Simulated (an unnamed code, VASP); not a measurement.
## One calculation of Hf2CO2, two programs

```xyz
5
Lattice="3.1809 0.0000 0.0000 -1.5905 2.7547 0.0000 0.0000 0.0000 25.9000" Properties=species:S:1:pos:R:3 pbc="T T T"
O     1.5905    0.9182   13.8231
O     0.0000    1.8365   18.4864
Hf    0.0000    1.8365   14.7797
Hf    1.5905    0.9182   17.5280
C     0.0000    0.0000   16.1535
```

Alike in both runs: task single point; functional PBEsol; dispersion D4; k mesh 12 × 12 × 1; occupations gaussian, width 0.04 eV; no spin polarisation.

```csv
,VASP,unnamed code
version,VASP 6.6.1,unnamed code
potentials or method,"VASP PAW PBE potentials, release 64 (O, Hf_pv, C)","scalar-relativistic, plane waves, PAW"
plane-wave cutoff (eV),520,420
valence electrons in the cell,36,68
```

The unnamed code gave:

```
gap on the k mesh at the Fermi level (eV) : 0.75
least direct gap on the mesh (eV)         : 1.86
rms of the force components (eV/Å)        : 0.008
```

What did VASP give for the same quantities?

gap on the k mesh at the Fermi level (eV): 0.79; least direct gap on the mesh (eV): 1.88; rms of the force components (eV/Å): 0.075.

The two sets of potentials don't hold the same shells in valence. The unnamed code warned: «pseudo_functional_mismatch».

Caveats: the PAW data sets were made with another functional, which shifts forces and pressure a little (VASP); spin-orbit coupling is left out, which moves the levels of the heavy elements. A hybrid or GW would open this gap; PBEsol tends to underestimate it.

How long it took:

|  | VASP | unnamed code |
| --- | --- | --- |
| wall time | not given | 16 s |
| run on | 1 core | 2 threads |
| processor | Intel Xeon 6975P-C (Granite Rapids) | Intel Xeon Platinum 8259CL (Skylake/Cascade Lake) |
| launch command | `mpirun -np 1 vasp_std > vasp.out` | `dft run input.yaml --threads 2 --pin off --max-ram 5120MiB --backend cpu --events-out ev --progress --plain --runs-dir out` |

Each run was timed once on a host shared with other jobs, which can slow it. A time includes anything else that the run computed. The unnamed code was a development build.
